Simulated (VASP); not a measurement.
# ZnO (zincite) with r2SCAN + rVV10: from relaxation to properties, part 3 of 7

How well does r2SCAN + rVV10 reproduce what experiment finds for ZnO (zincite)? The cell is relaxed first, and properties follow on it. Left out of this account: 1 further run (core levels: core levels are not valid at this level). The start is a cell from a database of measured crystal structures.

VASP 6.6.1, plane waves and PAW; the level of theory is named at each step.

So far, gap on the k-mesh (eV): step 2 (relaxing cell and atoms (r2SCAN + rVV10)) 1.18. The relaxed cell has a = 3.234, c = 5.207 Å (conventional setting).

### Step 4. Band structure (r2SCAN + rVV10)

Level of this step: r2SCAN with rVV10; plane waves and PAW (Zn, O) (VASP).

Levels along the symmetry lines show where the bands peak and cross; KPOINTS_OPT computes them in the converged potential.

File INCAR:

```
SYSTEM = ZnO
PREC = Accurate
ENCUT = 520
EDIFF = 1E-06
NELM = 100
ISMEAR = 0
SIGMA = 0.05
LREAL = .FALSE.
ALGO = Normal
METAGGA = R2SCAN
LUSE_VDW = .TRUE.
IVDW_NL = 2
BPARAM = 11.95
CPARAM = 0.0093
LASPH = .TRUE.
NBANDS = 32
LORBIT = 11
LWAVE = .FALSE.
LCHARG = .FALSE.
KPAR = 4
```

File POSCAR:

```
ZnO
1.0
    3.2335807289      0.0000000000      0.0000000000
   -1.6167903645      2.8003630564      0.0000000000
    0.0000000000      0.0000000000      5.2065965983
Zn O
2 2
Direct
    0.3333333333      0.6666666667      0.4994298289
    0.6666666667      0.3333333333      0.9994298289
    0.6666666667      0.3333333333      0.3795801711
    0.3333333333      0.6666666667      0.8795801711
```

File KPOINTS:

```
Automatic mesh
0
Gamma
8 8 5
0 0 0
```

File KPOINTS_OPT:

```
Line mode
16
Line-mode
Reciprocal
  0.00000000   0.00000000   0.00000000 GAMMA
  0.50000000   0.00000000   0.00000000 M

  0.50000000   0.00000000   0.00000000 M
  0.33333333   0.33333333   0.00000000 K

  0.33333333   0.33333333   0.00000000 K
  0.00000000   0.00000000   0.00000000 GAMMA

  0.00000000   0.00000000   0.00000000 GAMMA
  0.00000000   0.00000000   0.50000000 A

  0.00000000   0.00000000   0.50000000 A
  0.50000000   0.00000000   0.50000000 L

  0.50000000   0.00000000   0.50000000 L
  0.33333333   0.33333333   0.50000000 H

  0.33333333   0.33333333   0.50000000 H
  0.00000000   0.00000000   0.50000000 A

  0.50000000   0.00000000   0.50000000 L
  0.50000000   0.00000000   0.00000000 M

  0.33333333   0.33333333   0.00000000 K
  0.33333333   0.33333333   0.50000000 H
```

PAW data sets: Zn and O (PBE family, release 64).

Launch:

```sh
mpirun -np 4 vasp_std
```

Output:

```text
[banner, memory and clock lines left out]
running    4 mpi-ranks, on    1 nodes
 distrk:  each k-point on    1 cores,    4 groups
 distr:  one band on    1 cores,    1 groups

 POSCAR found type information on POSCAR ZnO
 POSCAR found :  2 types and       4 ions
 [... a notice as in an earlier step ...]

 [... a notice as in an earlier step ...]

 LDA part: xc-table for (None), standard interpolation
 POSCAR, INCAR and KPOINTS ok, starting setup
 FFT: planning ... GRIDC
 FFT: planning ... GRID_SOFT
 FFT: planning ... GRID
 WAVECAR not read
 entering main loop
       N       E                     dE             d eps       ncg     rms          rms(c)
Total rVV10 correction in eV:      0.9957167    37.3237487
Total rVV10 correction in eV:      0.9957167    37.3237487
Total rVV10 correction in eV:      0.9957167    37.3237487
Total rVV10 correction in eV:      0.9957167    37.3237487
DAV:   1     0.279614133189E+03    0.27961E+03   -0.17601E+04  2080   0.168E+03
DAV:   2    -0.112491874362E+02   -0.29086E+03   -0.26405E+03  1944   0.387E+02
DAV:   3    -0.448581562208E+02   -0.33609E+02   -0.33116E+02  2296   0.123E+02
DAV:   4    -0.454731144883E+02   -0.61496E+00   -0.61450E+00  2096   0.175E+01
DAV:   5    -0.454753136721E+02   -0.21992E-02   -0.21992E-02  2296   0.109E+00    0.144E+01
Total rVV10 correction in eV:      1.0360182    37.3237503
Total rVV10 correction in eV:      1.0360182    37.3237503
Total rVV10 correction in eV:      1.0360182    37.3237503
Total rVV10 correction in eV:      1.0360182    37.3237503
DAV:   6    -0.349990287423E+02    0.10476E+02   -0.28111E+00  2416   0.528E+01    0.103E+01
Total rVV10 correction in eV:      1.0528301    37.3237502
Total rVV10 correction in eV:      1.0528301    37.3237502
Total rVV10 correction in eV:      1.0528301    37.3237502
Total rVV10 correction in eV:      1.0528301    37.3237502
DAV:   7    -0.352465291389E+02   -0.24750E+00   -0.33299E+00  2096   0.152E+01    0.507E+00
Total rVV10 correction in eV:      1.0519821    37.3237502
Total rVV10 correction in eV:      1.0519821    37.3237502
Total rVV10 correction in eV:      1.0519821    37.3237502
Total rVV10 correction in eV:      1.0519821    37.3237502
DAV:   8    -0.352659499883E+02   -0.19421E-01   -0.19921E-01  2824   0.472E+00    0.252E+00
Total rVV10 correction in eV:      1.0649347    37.3237502
Total rVV10 correction in eV:      1.0649347    37.3237502
Total rVV10 correction in eV:      1.0649347    37.3237502
Total rVV10 correction in eV:      1.0649347    37.3237502
DAV:   9    -0.352508336173E+02    0.15116E-01   -0.55534E-02  2080   0.204E+00    0.343E-01
Total rVV10 correction in eV:      1.0650914    37.3237502
Total rVV10 correction in eV:      1.0650914    37.3237502
Total rVV10 correction in eV:      1.0650914    37.3237502
Total rVV10 correction in eV:      1.0650914    37.3237502
DAV:  10    -0.352499375718E+02    0.89605E-03   -0.97699E-03  2680   0.115E+00    0.101E-01
Total rVV10 correction in eV:      1.0648579    37.3237502
Total rVV10 correction in eV:      1.0648579    37.3237502
Total rVV10 correction in eV:      1.0648579    37.3237502
Total rVV10 correction in eV:      1.0648579    37.3237502
DAV:  11    -0.352504298596E+02   -0.49229E-03   -0.27799E-03  2160   0.443E-01    0.847E-02
Total rVV10 correction in eV:      1.0651077    37.3237502
Total rVV10 correction in eV:      1.0651077    37.3237502
Total rVV10 correction in eV:      1.0651077    37.3237502
Total rVV10 correction in eV:      1.0651077    37.3237502
DAV:  12    -0.352502315496E+02    0.19831E-03   -0.17666E-04  2192   0.126E-01    0.237E-02
Total rVV10 correction in eV:      1.0651895    37.3237502
Total rVV10 correction in eV:      1.0651895    37.3237502
Total rVV10 correction in eV:      1.0651895    37.3237502
Total rVV10 correction in eV:      1.0651895    37.3237502
DAV:  13    -0.352502299366E+02    0.16130E-05   -0.32481E-05  2216   0.393E-02    0.991E-03
Total rVV10 correction in eV:      1.0652862    37.3237502
Total rVV10 correction in eV:      1.0652862    37.3237502
Total rVV10 correction in eV:      1.0652862    37.3237502
Total rVV10 correction in eV:      1.0652862    37.3237502
DAV:  14    -0.352502256871E+02    0.42495E-05   -0.98736E-06  2272   0.249E-02    0.544E-03
Total rVV10 correction in eV:      1.0652847    37.3237502
Total rVV10 correction in eV:      1.0652847    37.3237502
Total rVV10 correction in eV:      1.0652847    37.3237502
Total rVV10 correction in eV:      1.0652847    37.3237502
DAV:  15    -0.352502253379E+02    0.34920E-06   -0.55437E-07  1152   0.671E-03
Total rVV10 correction in eV:      1.0652801    37.3237502
Total rVV10 correction in eV:      1.0652801    37.3237502
Total rVV10 correction in eV:      1.0652801    37.3237502
Total rVV10 correction in eV:      1.0652801    37.3237502
Total rVV10 correction in eV:      1.0652949    37.3237502
Total rVV10 correction in eV:      1.0652949    37.3237502
Total rVV10 correction in eV:      1.0652949    37.3237502
Total rVV10 correction in eV:      1.0652949    37.3237502
   1 F= -.35250225E+02 E0= -.35250225E+02  d E =-.391661E-12
 Start KPOINTS_OPT (optional k-point list driver)
k-point batch [1-30\144]
       N       E                     dE             ncg
DAV:   1     0.471911617991E+04   -0.25563E+05     1992
DAV:   2    -0.404869742676E+04   -0.87678E+04     1920
DAV:   3    -0.502797058499E+04   -0.97927E+03     2328
DAV:   4    -0.504586523374E+04   -0.17895E+02     2104
DAV:   5    -0.504591793916E+04   -0.52705E-01     2336
DAV:   6    -0.504591820047E+04   -0.26131E-03     2120
DAV:   7    -0.504591820234E+04   -0.18698E-05     1920
DAV:   8    -0.504591820241E+04   -0.75285E-07     1432
[...]
k-point batch [121-144\144]
       N       E                     dE             ncg
DAV:   1     0.121160124269E+05   -0.31655E+05     1592
DAV:   2     0.510971149254E+04   -0.70063E+04     1536
DAV:   3     0.432423180362E+04   -0.78548E+03     1832
DAV:   4     0.430997011308E+04   -0.14262E+02     1720
DAV:   5     0.430992880308E+04   -0.41310E-01     1848
DAV:   6     0.430992859428E+04   -0.20880E-03     1744
DAV:   7     0.430992859273E+04   -0.15440E-05     1600
DAV:   8     0.430992859270E+04   -0.38938E-07     1120
```

The job ended after 3 min (4 MPI ranks of AMD EPYC 7R43, shared host; peak memory 0.98 GiB; 12 min of CPU time).

OUTCAR, selected parts (step 4):

```text
 Found     30 irreducible k-points:

   k-points           NKPTS =     30   k-points in BZ     NKDIM =     30   number of bands    NBANDS=     32

   NELECT =      36.0000    total number of electrons

 E-fermi :   1.1470

 k-point     1 :       0.0000    0.0000    0.0000
  band No.  band energies     occupation
    ...
     14       0.1068      2.00000
     15       0.1069      2.00000
     16       0.8236      2.00000
     17       0.9238      2.00000
     18       0.9239      2.00000
     19       2.1035      0.00000
     20       6.7590      0.00000
     21       9.7045      0.00000
     22      14.6222      0.00000
     23      14.6224      0.00000
    ...

 k-point     2 :       0.1250    0.0000    0.0000
  band No.  band energies     occupation
    ...
     14      -0.4433      2.00000
     15      -0.1055      2.00000
     16       0.1666      2.00000
     17       0.7169      2.00000
     18       0.8080      2.00000
     19       3.0773      0.00000
     20       7.4020      0.00000
     21       9.6774      0.00000
     22      13.1032      0.00000
     23      14.7970      0.00000
    ...

  Total       -0.0004291     -0.0004291     -0.0081665      0.0000000      0.0000000      0.0000000
  in kB       -0.0145811     -0.0145811     -0.2775189      0.0000000      0.0000000      0.0000000
  external PRESSURE =      -0.1022270 kB  Pullay stress =       0.0000000 kB

 POSITION                                       TOTAL-FORCE (eV/Angst)
 -----------------------------------------------------------------------------------
     -0.00000      1.86691      2.60033        -0.000000     -0.000000      0.007326
      1.61679      0.93345      5.20363         0.000000      0.000000      0.007326
      1.61679      0.93345      1.97632        -0.000000     -0.000000     -0.007326
     -0.00000      1.86691      4.57962        -0.000000      0.000000     -0.007326
 -----------------------------------------------------------------------------------
    total drift:                                0.000001      0.000001     -0.068795

  FREE ENERGIE OF THE ION-ELECTRON SYSTEM (eV)
  ---------------------------------------------------
  free  energy   TOTEN  =       -35.2502253379 eV

  energy  without entropy=      -35.2502253379  energy(sigma->0) =      -35.25022534

[... 9 parts as in an earlier step ...]

[... 5 further parts left out ...]
```

This step gave:

```
SCF cycles                        : 15
bands                             : 32
Fermi energy                      : 1.147 eV
pressure                          : -0.01022 GPa
least gap on mesh and path        : 1.180 eV
least direct gap on mesh and path : 1.180 eV
```

The electronic bands at the labelled points (eV, zero at the valence-band top; v1 is the highest filled band, c1 the lowest empty one):

```
          point     v4     v3     v2     v1    c1    c2     c3
              Γ  -0.82  -0.10   0.00   0.00  1.18  5.84   8.78
0.47 of the way  -1.58  -1.47  -0.48  -0.37  3.47  7.57   8.67
              M  -2.88  -2.35  -1.32  -0.88  6.40  7.29   8.02
0.47 of the way  -3.19  -2.46  -1.55  -1.21  7.04  7.85   8.04
              K  -3.57  -1.97  -1.97  -1.79  8.04  8.44   8.44
0.47 of the way  -2.45  -1.89  -0.77  -0.72  4.56  8.14   8.97
              Γ  -0.82  -0.10   0.00   0.00  1.18  5.84   8.78
0.47 of the way  -0.71  -0.71  -0.10  -0.10  2.18  5.32   9.24
              A  -0.40  -0.40  -0.40  -0.40  3.89  3.89  10.79
0.53 of the way  -1.39  -1.39  -1.02  -1.02  5.36  5.36  10.04
              L  -1.57  -1.57  -1.42  -1.42  6.19  6.19   9.16
0.47 of the way  -2.13  -2.13  -1.33  -1.33  6.89  6.89   9.19
              H  -2.76  -2.76  -1.30  -1.30  8.44  8.44   8.68
0.47 of the way  -1.53  -1.53  -1.29  -1.29  5.82  5.82   9.95
              A  -0.40  -0.40  -0.40  -0.40  3.89  3.89  10.79
      jump to L  -1.57  -1.57  -1.42  -1.42  6.19  6.19   9.16
0.53 of the way  -2.36  -2.13  -1.18  -1.05  6.05  6.99   8.52
              M  -2.88  -2.35  -1.32  -0.88  6.40  7.29   8.02
      jump to K  -3.57  -1.97  -1.97  -1.79  8.04  8.44   8.44
0.47 of the way  -3.51  -2.05  -1.66  -1.66  8.18  8.50   8.51
              H  -2.76  -2.76  -1.30  -1.30  8.44  8.44   8.68
```

Of the projections kept (Zn, O), the largest for each band there; the rest of the weight can lie on other orbitals:

```
point       v4       v3       v2      v1       c1       c2       c3
    Γ   O 0.60   O 0.65   O 0.62  O 0.62  Zn 0.60  Zn 0.80   O 0.74
    M  Zn 0.59   O 0.56   O 0.52  O 0.61  Zn 0.62  Zn 0.56  Zn 0.70
    K  Zn 0.78  Zn 0.52  Zn 0.52  O 0.51  Zn 0.92  Zn 0.53  Zn 0.53
    Γ   O 0.60   O 0.65   O 0.62  O 0.62  Zn 0.60  Zn 0.80   O 0.74
    A   O 0.61   O 0.61   O 0.61  O 0.61   O 0.56   O 0.56  Zn 0.77
    L   O 0.57   O 0.57   O 0.58  O 0.58  Zn 0.78  Zn 0.78   O 0.57
```

The path finds the gap of the mesh within 0.02 eV, so the mesh comes close to both band edges.

### Step 5. Density of states (r2SCAN + rVV10)

A density of states needs more k-points than a total energy; ISMEAR = -5 takes tetrahedra, and LORBIT projects the states on the PAW spheres. The mesh is finer than in the run before.

Edit INCAR of step 4 so:

```diff
@@ -5,3 +5,3 @@
 NELM = 100
-ISMEAR = 0
+ISMEAR = -5
 SIGMA = 0.05
@@ -20 +20,2 @@
 KPAR = 4
+NEDOS = 2001
```

POSCAR is that of step 4.

File KPOINTS:

```
Automatic mesh
0
Gamma
12 12 7
0 0 0
```

Launch:

```sh
mpirun -np 4 vasp_std
```

Output:

```text
[... set-up lines as in an earlier step ...]
 entering main loop
       N       E                     dE             d eps       ncg     rms          rms(c)
Total rVV10 correction in eV:      0.9957167    37.3237487
Total rVV10 correction in eV:      0.9957167    37.3237487
Total rVV10 correction in eV:      0.9957167    37.3237487
Total rVV10 correction in eV:      0.9957167    37.3237487
DAV:   1     0.283492285110E+03    0.28349E+03   -0.17398E+04  5160   0.168E+03
DAV:   2    -0.110494309106E+02   -0.29454E+03   -0.26866E+03  4880   0.387E+02
DAV:   3    -0.448639248839E+02   -0.33814E+02   -0.33344E+02  5872   0.123E+02
DAV:   4    -0.454731473400E+02   -0.60922E+00   -0.60878E+00  5248   0.174E+01
DAV:   5    -0.454753472378E+02   -0.21999E-02   -0.21999E-02  5888   0.108E+00    0.144E+01
Total rVV10 correction in eV:      1.0360159    37.3237503
Total rVV10 correction in eV:      1.0360159    37.3237503
Total rVV10 correction in eV:      1.0360159    37.3237503
Total rVV10 correction in eV:      1.0360159    37.3237503
DAV:   6    -0.349992925364E+02    0.10476E+02   -0.28129E+00  6128   0.528E+01    0.103E+01
Total rVV10 correction in eV:      1.0528185    37.3237502
Total rVV10 correction in eV:      1.0528185    37.3237502
Total rVV10 correction in eV:      1.0528185    37.3237502
Total rVV10 correction in eV:      1.0528185    37.3237502
DAV:   7    -0.352467259161E+02   -0.24743E+00   -0.33286E+00  5312   0.152E+01    0.507E+00
Total rVV10 correction in eV:      1.0519645    37.3237502
Total rVV10 correction in eV:      1.0519645    37.3237502
Total rVV10 correction in eV:      1.0519645    37.3237502
Total rVV10 correction in eV:      1.0519645    37.3237502
DAV:   8    -0.352661561931E+02   -0.19430E-01   -0.19845E-01  7072   0.472E+00    0.252E+00
Total rVV10 correction in eV:      1.0649134    37.3237502
Total rVV10 correction in eV:      1.0649134    37.3237502
Total rVV10 correction in eV:      1.0649134    37.3237502
Total rVV10 correction in eV:      1.0649134    37.3237502
DAV:   9    -0.352510783754E+02    0.15078E-01   -0.55315E-02  5240   0.204E+00    0.343E-01
Total rVV10 correction in eV:      1.0650705    37.3237502
Total rVV10 correction in eV:      1.0650705    37.3237502
Total rVV10 correction in eV:      1.0650705    37.3237502
Total rVV10 correction in eV:      1.0650705    37.3237502
DAV:  10    -0.352501824018E+02    0.89597E-03   -0.97748E-03  6736   0.115E+00    0.101E-01
Total rVV10 correction in eV:      1.0648349    37.3237502
Total rVV10 correction in eV:      1.0648349    37.3237502
Total rVV10 correction in eV:      1.0648349    37.3237502
Total rVV10 correction in eV:      1.0648349    37.3237502
DAV:  11    -0.352506696823E+02   -0.48728E-03   -0.27648E-03  5480   0.443E-01    0.837E-02
Total rVV10 correction in eV:      1.0650861    37.3237502
Total rVV10 correction in eV:      1.0650861    37.3237502
Total rVV10 correction in eV:      1.0650861    37.3237502
Total rVV10 correction in eV:      1.0650861    37.3237502
DAV:  12    -0.352504765482E+02    0.19313E-03   -0.17057E-04  5520   0.124E-01    0.238E-02
Total rVV10 correction in eV:      1.0651682    37.3237502
Total rVV10 correction in eV:      1.0651682    37.3237502
Total rVV10 correction in eV:      1.0651682    37.3237502
Total rVV10 correction in eV:      1.0651682    37.3237502
DAV:  13    -0.352504752665E+02    0.12817E-05   -0.31809E-05  5728   0.392E-02    0.100E-02
Total rVV10 correction in eV:      1.0652644    37.3237502
Total rVV10 correction in eV:      1.0652644    37.3237502
Total rVV10 correction in eV:      1.0652644    37.3237502
Total rVV10 correction in eV:      1.0652644    37.3237502
DAV:  14    -0.352504709445E+02    0.43219E-05   -0.10136E-05  5648   0.251E-02    0.557E-03
Total rVV10 correction in eV:      1.0652632    37.3237502
Total rVV10 correction in eV:      1.0652632    37.3237502
Total rVV10 correction in eV:      1.0652632    37.3237502
Total rVV10 correction in eV:      1.0652632    37.3237502
DAV:  15    -0.352504707630E+02    0.18156E-06   -0.58492E-07  3008   0.694E-03
Total rVV10 correction in eV:      1.0652583    37.3237502
Total rVV10 correction in eV:      1.0652583    37.3237502
Total rVV10 correction in eV:      1.0652583    37.3237502
Total rVV10 correction in eV:      1.0652583    37.3237502
Total rVV10 correction in eV:      1.0652732    37.3237502
Total rVV10 correction in eV:      1.0652732    37.3237502
Total rVV10 correction in eV:      1.0652732    37.3237502
Total rVV10 correction in eV:      1.0652732    37.3237502
   1 F= -.35250471E+02 E0= -.35250471E+02  d E =0.000000E+00
```

Run time: 2.5 min. Hardware: 4 MPI ranks; peak memory 1.2 GiB.

OUTCAR, selected parts (step 5):

```text
   k-points           NKPTS =     76   k-points in BZ     NKDIM =     76   number of bands    NBANDS=     32

   NELECT =      36.0000    total number of electrons

 E-fermi :   0.9435

 k-point     1 :       0.0000    0.0000    0.0000
  band No.  band energies     occupation
    ...
     14       0.1065      2.00000
     15       0.1066      2.00000
     16       0.8233      2.00000
     17       0.9235      2.00000
     18       0.9235      2.00000
     19       2.1034      0.00000
     20       6.7589      0.00000
     21       9.7043      0.00000
     22      14.6221      0.00000
     23      14.6223      0.00000
    ...

  Total       -0.0008678     -0.0008678     -0.0075887      0.0000000      0.0000000      0.0000000
  in kB       -0.0294916     -0.0294916     -0.2578835      0.0000000      0.0000000      0.0000000
  external PRESSURE =      -0.1056222 kB  Pullay stress =       0.0000000 kB

 POSITION                                       TOTAL-FORCE (eV/Angst)
 -----------------------------------------------------------------------------------
     -0.00000      1.86691      2.60033         0.000000      0.000000      0.007344
      1.61679      0.93345      5.20363        -0.000000      0.000000      0.007344
      1.61679      0.93345      1.97632         0.000000      0.000000     -0.007344
     -0.00000      1.86691      4.57962         0.000000      0.000000     -0.007344
 -----------------------------------------------------------------------------------
    total drift:                                0.000001      0.000001     -0.068801

  FREE ENERGIE OF THE ION-ELECTRON SYSTEM (eV)
  ---------------------------------------------------
  free  energy   TOTEN  =       -35.2504707630 eV

  energy  without entropy=      -35.2504707630  energy(sigma->0) =      -35.25047076

[... 8 parts as in an earlier step ...]

[... 8 further parts left out ...]
```

Numbers from this step:

```
irreducible k-points : 76
Fermi energy         : 0.9435 eV
pressure             : -0.01056 GPa
```

The density of states has structure finer than the step of the table below, so its rows give means over 1 eV, whole bins alone (the curve runs from -12.0 to 9.18 eV). Peaks (eV: height): total -6.1: 12.8, -5.6: 20.7, -4.4: 27.3, -4.3: 25.7, -3.8: 6.78, -1.2: 6.95; Zn d -5.6: 14.0, -4.4: 26.4, -4.3: 25.0, -3.8: 4.53; O p -6.1: 3.08, -5.8: 2.16, -5.6: 3.96, -3.8: 1.06, -1.5: 2.19, -1.2: 3.35.

States under -12.0 eV and over 9.2 eV are left out. Density of states against energy, zero at the valence-band top; means over each step; values in states/eV/cell:

```
energy (eV)    total     Zn d      O p
         -7        0        0        0
         -6     7.51     4.32     1.63
         -5     6.31     4.68    0.894
         -4     8.46     7.53    0.373
         -3     2.37     1.19    0.581
         -2     3.22     1.07     1.26
         -1     4.07     1.19     1.98
          0    0.539    0.161    0.289
          1  0.00116        0   1.2e-4
          2   0.0555   9.4e-4  0.00939
          3    0.160  0.00181   0.0344
          4    0.311  0.00211   0.0707
          5    0.537  0.00551    0.113
          6     1.03   0.0257    0.165
          7     1.11   0.0488    0.181
          8    0.975   0.0746    0.165
```

The gap on this mesh is 1.18 eV. In the top eV of the valence band the largest shares in the PAW spheres are O p 51 % and Zn d 29 %. The rest lies in smaller channels or between the spheres.

(Part 3 of 7 ends here.)

[Lines on the potential files, build, host, timing and source positions are cut from VASP's logs without a mark.]

[Logs are printed without paths, hosts, clocks, repeated set-up lines and the standing remarks that a program may print on its own settings, such as how far it seeks lower states.]

[Hosts, paths, dates, database ids (printed as entryN), source tags and the programs' standing remarks are cut or masked in the printed files.]

[A measured line is paired with the nearest computed mode of its activity, which favours agreement.]

[In band tables of VASP the shares of atoms and orbitals are scaled to a sum of 1 inside the atoms' spheres.]
